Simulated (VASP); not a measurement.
These are PBEsol GGA, VASP's PBE PAW potentials (set 64) (plane waves; VASP) values and carry that method's errors.

VASP ran on this input.

File KPOINTS:
```
Automatic mesh
0
Gamma
18 18 1
0 0 0
```

INCAR:
```
ALGO  =  Normal
EDIFF  =  1E-6
ENCUT  =  400
GGA  =  PS
ISMEAR  =  1
LASPH  =  .True.
LCHARG  =  .False.
LMAXMIX  =  4
LORBIT  =  11
LREAL  =  .False.
LVHAR  =  .True.
LWAVE  =  .False.
NELM  =  100
NELMIN  =  4
PREC  =  Normal
SIGMA  =  0.1
SYSTEM  =  TiSe2 monolayer
```

### POSCAR
```
TiSe2 monolayer
3.4615260
  1.0000000241   0.0000000000   0.0000000000
 -0.5000000120   0.8660254443   0.0000000000
  0.0000000000   0.0000000000   5.4867979497
Se Ti
2 1
direct
  0.6666670000   0.3333330000   0.4181318696
  0.3333330000   0.6666670000   0.5818681304
  0.0000000000   0.0000000000   0.5000000000
```

POTCAR, in this order: Se Ti_sv (PBE.64 set). Program: vasp_std. Read from the step before: WAVECAR.

Output

**OUTCAR**
```
 ion  position               nearest neighbor table
   1  0.667  0.333  0.418-   3 2.53   3 2.53   3 2.53
   2  0.333  0.667  0.582-   3 2.53   3 2.53   3 2.53
   3  0.000  0.000  0.500-   1 2.53   2 2.53   1 2.53   2 2.53   1 2.53   2 2.53
  LATTYP: Found a hexagonal cell.
 ALAT       =     3.4615260835
 C/A-ratio  =     5.4867978174
 Subroutine PRICEL returns:
 Original cell was already a primitive cell.
 Subroutine GETGRP returns: Found 12 space group operations
The static configuration has the point symmetry D_3d.
The dynamic configuration has the point symmetry D_3d.
 Subroutine INISYM returns: Found 12 space group operations
 Subroutine IBZKPT returns following result:
 Found     37 irreducible k-points:

 Following reciprocal coordinates:
            Coordinates               Weight
  0.000000  0.000000  0.000000      1.000000
  0.055556  0.000000  0.000000      6.000000
  0.111111  0.000000  0.000000      6.000000
  0.166667  0.000000  0.000000      6.000000
  0.222222 -0.000000  0.000000      6.000000
  0.277778  0.000000  0.000000      6.000000
  0.333333  0.000000  0.000000      6.000000
  0.388889  0.000000  0.000000      6.000000
  0.444444 -0.000000  0.000000      6.000000
  0.500000  0.000000  0.000000      3.000000
  0.055556  0.055556  0.000000      6.000000
  0.111111  0.055556  0.000000     12.000000
  0.166667  0.055556  0.000000     12.000000
  0.222222  0.055556  0.000000     12.000000
  0.277778  0.055556  0.000000     12.000000
  0.333333  0.055556  0.000000     12.000000
  0.388889  0.055556  0.000000     12.000000
  0.444444  0.055556  0.000000     12.000000
  0.111111  0.111111  0.000000      6.000000
  0.166667  0.111111  0.000000     12.000000
  0.222222  0.111111  0.000000     12.000000
  0.277778  0.111111  0.000000     12.000000
  0.333333  0.111111  0.000000     12.000000
  0.388889  0.111111  0.000000     12.000000
  0.444444  0.111111  0.000000      6.000000
  0.166667  0.166667  0.000000      6.000000
  0.222222  0.166667  0.000000     12.000000
  0.277778  0.166667  0.000000     12.000000
  0.333333  0.166667  0.000000     12.000000
  0.388889  0.166667  0.000000     12.000000
  0.222222  0.222222  0.000000      6.000000
  0.277778  0.222222  0.000000     12.000000
  0.333333  0.222222  0.000000     12.000000
  0.388889  0.222222  0.000000      6.000000
  0.277778  0.277778  0.000000      6.000000
  0.333333  0.277778  0.000000     12.000000
  0.333333  0.333333  0.000000      2.000000
   k-points           NKPTS =     37   k-points in BZ     NKDIM =     37   number of bands    NBANDS=     16
   number of dos      NEDOS =    301   number of ions     NIONS =      3
   total plane-waves  NPLWV =  31104
   dimension x,y,z NGX =    18 NGY =   18 NGZ =   96
   dimension x,y,z NGXF=    36 NGYF=   36 NGZF=  192
   ions per type =               2   1
   PREC   = normal    normal or accurate (medium, high low for compatibility)
   ISTART =      1    job   : 0-new  1-cont  2-samecut
   ICHARG =      0    charge: 1-file 2-atom 10-const
   ISPIN  =      1    spin polarized calculation?
   LNONCOLLINEAR =      F non collinear calculations
   LSORBIT =      F    spin-orbit coupling
   INIWAV =      1    electr: 0-lowe 1-rand  2-diag
   ENCUT  =  400.0 eV  29.40 Ry    5.42 a.u.   5.64  5.64 30.97*2*pi/ulx,y,z
   NELM   =    100;   NELMIN=  4; NELMDL=  0     # of ELM steps
   EDIFF  = 0.1E-05   stopping-criterion for ELM
   LREAL  =      F    real-space projection
   NLSPLINE    = F    spline interpolate recip. space projectors
   LMAXMIX     =    4 max onsite mixed and CHGCAR
   VOSKOWN=      0    Vosko Wilk Nusair interpolation
...
```

OSZICAR:
```
       N       E                     dE             d eps       ncg     rms          rms(c)
DAV:   1    -0.193703753110E+02   -0.19370E+02   -0.62729E-03  1184   0.133E+00    0.166E-02
DAV:   2    -0.193703709205E+02    0.43905E-05   -0.18445E-04  1592   0.914E-02    0.207E-02
DAV:   3    -0.193703625741E+02    0.83464E-05   -0.58594E-05  1480   0.557E-02    0.296E-03
DAV:   4    -0.193703631883E+02   -0.61415E-06   -0.35668E-06  1336   0.106E-02
   1 F= -.19370363E+02 E0= -.19370730E+02  d E =0.110036E-02
```

File OUTCAR:
```
------------------------ aborting loop because EDIFF is reached ----------------------------------------
  FORCE on cell =-STRESS in cart. coord.  units (eV):
  Direction    XX          YY          ZZ          XY          YZ          ZX
  --------------------------------------------------------------------------------------
  Total        0.0298579      0.0298579     -0.0482404      0.0000000      0.0000000      0.0000000
  in kB        0.2427267      0.2427267     -0.3921651      0.0000000      0.0000000      0.0000000
  external PRESSURE =       0.0310961 kB  Pullay stress =       0.0000000 kB
  volume of cell :      197.08
      direct lattice vectors                 reciprocal lattice vectors
     3.461526083  0.000000000  0.000000000     0.288889922  0.166790670  0.000000000
    -1.730763042  2.997769592  0.000000000     0.000000000  0.333581341  0.000000000
     0.000000000  0.000000000 18.992693760     0.000000000  0.000000000  0.052651826
  FREE ENERGIE OF THE ION-ELECTRON SYSTEM (eV)
  ---------------------------------------------------
  free  energy   TOTEN  =       -19.3703631883 eV

  energy  without entropy=      -19.3714635447  energy(sigma->0) =      -19.37072997

 total charge

# of ion       s       p       d       tot
------------------------------------------
    1        1.475   2.357   0.036   3.868
    2        1.475   2.357   0.036   3.868
    3        2.185   6.175   1.858  10.218
--------------------------------------------------
tot          5.134  10.889   1.930  17.954
```
(Selected blocks of OUTCAR.)

The cell is a sheet with vacuum, built from TiSe2 (1T layered).
